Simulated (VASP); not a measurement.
Input:

```
TbTe
1.0
    0.00000     3.04427     3.04427
    3.04427     0.00000     3.04427
    3.04427     3.04427     0.00000
Tb Te
1 1
Direct
  0.00000   0.00000   0.00000
  0.50000   0.50000   0.50000
```

These are PBEsol GGA, VASP's PBE PAW potentials (set 64) (plane waves; VASP) values and carry that method's errors. Settings: 480 eV cut-off, 10×10×10 Γ-centred mesh, first-order Methfessel-Paxton smearing of 0.10 eV, potentials Tb_3 Te.

The 4f electrons are frozen in the core of the lanthanide potential, so 4f levels, which can set the real gap, and their magnetism are missing.

Each row applies one change to this cell, which was relaxed at other settings and keeps the small stress of the first row; at a fixed cut-off the stress holds a Pulay part, so it need not integrate to ΔE exactly. Stress is in GPa, positive when the cell is compressed.

```
change                                    ΔE (meV/atom)    σxx    σyy    σzz  largest shear component, with its sign (GPa)
----------------------------------------  -------------  -----  -----  -----  --------------------------------------------
none                                                0.0  -0.04  -0.04  -0.04                                          0.00
isotropic strain of +4.0 %                          [?]    [?]    [?]    [?]                                           [?]
biaxial strain of -1.0 % in the yz plane            3.7   0.13   2.16   2.16                                          0.00
uniaxial strain of +4.0 % along x                  23.2  -5.81  -0.51  -0.51                                          0.00
isotropic strain of -2.0 %                          [?]    [?]    [?]    [?]                                           [?]
```

**Question.** Complete the blanks.

**Answer.** 
- isotropic strain of -2.0 %, ΔE (meV/atom): 23.9
- isotropic strain of -2.0 %, σxx: 4.89
- isotropic strain of -2.0 %, σyy: 4.89
- isotropic strain of -2.0 %, σzz: 4.89
- isotropic strain of -2.0 %, largest shear component, with its sign (GPa): 0.00
- isotropic strain of +4.0 %, ΔE (meV/atom): 79.3
- isotropic strain of +4.0 %, σxx: -6.46
- isotropic strain of +4.0 %, σyy: -6.46
- isotropic strain of +4.0 %, σzz: -6.46
- isotropic strain of +4.0 %, largest shear component, with its sign (GPa): 0.00

Failed runs are left out, and for metals the shear rows, which the mesh's noise covers.

The structure comes from a computed database's TbTe entry (Fm-3m); how it stands against other phases isn't given here. The electron count is odd and the run is not spin-polarised, which forces a metal.
